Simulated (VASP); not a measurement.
All values below come from PBE GGA, VASP's PBE PAW potentials (set 64) (plane waves; VASP).

The input files of a VASP run:

**POSCAR**
```
PtTe2
1.0
  1.9482933323  -3.3745340005   0.0000000000
  1.9482933323   3.3745340005   0.0000000000
  0.0000000000   0.0000000000   4.5413764413
Te Pt
2 1
Cartesian
  1.9482933323   1.1248469165   1.3016390085
  1.9482933323  -1.1248469165   3.2397374328
  0.0000000000   0.0000000000   0.0000000000
```

**INCAR**
```
SYSTEM=PtTe2
PREC=Accurate; ENCUT=500; LREAL=.False.
LASPH=.True.
EDIFF=1E-6; NELM=100; ALGO=Normal
LMAXMIX=6
ISMEAR=1; SIGMA=0.1
GGA=PE
IBRION=2; NSW=40; ISIF=3
EDIFFG=-0.02; PSTRESS=300
LWAVE=.False.; LCHARG=.False.
```

### KPOINTS
```
kpoints
0
gamma
  9 9 7
```

POTCAR, in this order: Te Pt (PBE.64 set). Program: vasp_std.

Output

### OUTCAR
```
 ion  position               nearest neighbor table
   1  0.333  0.667  0.287-   3 2.60   3 2.60   3 2.60   2 2.97   2 2.97   2 2.97   2 3.44   2 3.44
                             2 3.44
   2  0.667  0.333  0.713-   3 2.60   3 2.60   3 2.60   1 2.97   1 2.97   1 2.97   1 3.44   1 3.44
                             1 3.44
   3  0.000  0.000  0.000-   1 2.60   2 2.60   2 2.60   1 2.60   2 2.60   1 2.60
  LATTYP: Found a hexagonal cell.
 ALAT       =     3.8965788365
 C/A-ratio  =     1.1654778799
 Subroutine PRICEL returns:
 Original cell was already a primitive cell.
 Subroutine GETGRP returns: Found 12 space group operations
The static configuration has the point symmetry D_3d.
The dynamic configuration has the point symmetry D_3d.
 Subroutine INISYM returns: Found 12 space group operations
 Subroutine IBZKPT returns following result:
 Found     69 irreducible k-points:

 Following reciprocal coordinates:
            Coordinates               Weight
  0.000000  0.000000  0.000000      1.000000
  0.111111  0.000000  0.000000      6.000000
  0.222222  0.000000  0.000000      6.000000
  0.333333 -0.000000  0.000000      6.000000
  0.444444  0.000000  0.000000      6.000000
  0.111111  0.111111  0.000000      6.000000
  0.222222  0.111111  0.000000     12.000000
  0.333333  0.111111  0.000000     12.000000
  0.444444  0.111111  0.000000      6.000000
  0.222222  0.222222  0.000000      6.000000
  0.333333  0.222222  0.000000     12.000000
  0.333333  0.333333  0.000000      2.000000
  0.000000  0.000000  0.142857      2.000000
  0.111111  0.000000  0.142857      6.000000
  0.000000  0.111111  0.142857      6.000000
  0.222222  0.000000  0.142857      6.000000
  0.000000  0.222222  0.142857      6.000000
  0.333333 -0.000000  0.142857      6.000000
 -0.000000  0.333333  0.142857      6.000000
  0.444444  0.000000  0.142857      6.000000
  0.000000  0.444444  0.142857      6.000000
  0.111111  0.111111  0.142857     12.000000
  0.222222  0.111111  0.142857     12.000000
 -0.111111  0.333333  0.142857     12.000000
  0.333333  0.111111  0.142857     12.000000
 -0.111111  0.444444  0.142857     12.000000
  0.444444  0.111111  0.142857     12.000000
  0.222222  0.222222  0.142857     12.000000
  0.333333  0.222222  0.142857     12.000000
 -0.222222 -0.444444  0.142857     12.000000
  0.333333  0.333333  0.142857      4.000000
  0.000000  0.000000  0.285714      2.000000
  0.111111  0.000000  0.285714      6.000000
  0.000000  0.111111  0.285714      6.000000
  0.222222  0.000000  0.285714      6.000000
  0.000000  0.222222  0.285714      6.000000
  0.333333 -0.000000  0.285714      6.000000
 -0.000000  0.333333  0.285714      6.000000
  0.444444  0.000000  0.285714      6.000000
  0.000000  0.444444  0.285714      6.000000
   k-points           NKPTS =     69   k-points in BZ     NKDIM =     69   number of bands    NBANDS=     15
   number of dos      NEDOS =    301   number of ions     NIONS =      3
   total plane-waves  NPLWV =  28224
   dimension x,y,z NGX =    28 NGY =   28 NGZ =   36
   dimension x,y,z NGXF=    56 NGYF=   56 NGZF=   72
   ions per type =               2   1
   PREC   = accura    normal or accurate (medium, high low for compatibility)
   ISTART =      0    job   : 0-new  1-cont  2-samecut
   ICHARG =      2    charge: 1-file 2-atom 10-const
   ISPIN  =      1    spin polarized calculation?
   LNONCOLLINEAR =      F non collinear calculations
   LSORBIT =      F    spin-orbit coupling
   INIWAV =      1    electr: 0-lowe 1-rand  2-diag
   ENCUT  =  500.0 eV  36.75 Ry    6.06 a.u.   7.10  7.10  8.28*2*pi/ulx,y,z
   NELM   =    100;   NELMIN=  2; NELMDL= -5     # of ELM steps
...
```

OSZICAR:
```
       N       E                     dE             d eps       ncg     rms          rms(c)
DAV:   1     0.114350499869E+03    0.11435E+03   -0.95686E+03  2094   0.124E+03
DAV:   2    -0.839460278303E+01   -0.12275E+03   -0.11982E+03  2602   0.229E+02
DAV:   3    -0.126940158775E+02   -0.42994E+01   -0.42691E+01  2616   0.452E+01
DAV:   4    -0.127375199092E+02   -0.43504E-01   -0.43487E-01  2436   0.509E+00
DAV:   5    -0.127383539015E+02   -0.83399E-03   -0.83397E-03  2721   0.666E-01    0.180E+01
DAV:   6    -0.124675809158E+02    0.27077E+00   -0.18269E+00  2224   0.126E+01    0.116E+01
DAV:   7    -0.124077870007E+02    0.59794E-01   -0.48690E-01  2161   0.700E+00    0.393E+00
DAV:   8    -0.123777670881E+02    0.30020E-01   -0.77508E-02  2238   0.286E+00    0.787E-01
DAV:   9    -0.123775554633E+02    0.21162E-03   -0.88017E-03  2546   0.762E-01    0.201E-01
DAV:  10    -0.123775664581E+02   -0.10995E-04   -0.66156E-04  2427   0.225E-01    0.136E-01
DAV:  11    -0.123775668023E+02   -0.34416E-06   -0.46572E-05  2455   0.640E-02    0.431E-02
DAV:  12    -0.123775635369E+02    0.32654E-05   -0.19299E-05  2413   0.419E-02    0.237E-02
DAV:  13    -0.123775624016E+02    0.11353E-05   -0.41928E-06  2225   0.162E-02    0.418E-03
DAV:  14    -0.123775623446E+02    0.57054E-07   -0.20756E-07  1189   0.337E-03
   1 F= -.11961588E+01 E0= -.11960404E+01  d E =-.119616E+01
```

**OUTCAR**
```
------------------------ aborting loop because EDIFF is reached ----------------------------------------
  FORCE on cell =-STRESS in cart. coord.  units (eV):
  Direction    XX          YY          ZZ          XY          YZ          ZX
  --------------------------------------------------------------------------------------
  Total       11.1706594     11.1705995     11.1608282      0.0000000     -0.0000000      0.0000000
  in kB      299.7117306    299.7101250    299.4479560      0.0000000     -0.0000000      0.0000000
  external PRESSURE =      -0.3767295 kB  Pullay stress =     300.0000000 kB
  volume of cell :       59.72
      direct lattice vectors                 reciprocal lattice vectors
     1.948293332 -3.374534001  0.000000000     0.256634867 -0.148168606  0.000000000
     1.948293332  3.374534001  0.000000000     0.256634867  0.148168606  0.000000000
     0.000000000  0.000000000  4.541376441     0.000000000  0.000000000  0.220197557
  FREE ENERGIE OF THE ION-ELECTRON SYSTEM (eV)
  ---------------------------------------------------
  free  energy   TOTEN  =       -12.3775623446 eV

  energy  without entropy=      -12.3772072973  energy(sigma->0) =      -12.37744400
  enthalpy is  TOTEN    =        -1.1961587626 eV   P V=       11.1814035819

 reached required accuracy - stopping structural energy minimisation
```
(Selected blocks of OUTCAR.)

The compound is PtTe2 in the 1T layered structure. It was relaxed first under an external pressure of 30 GPa.
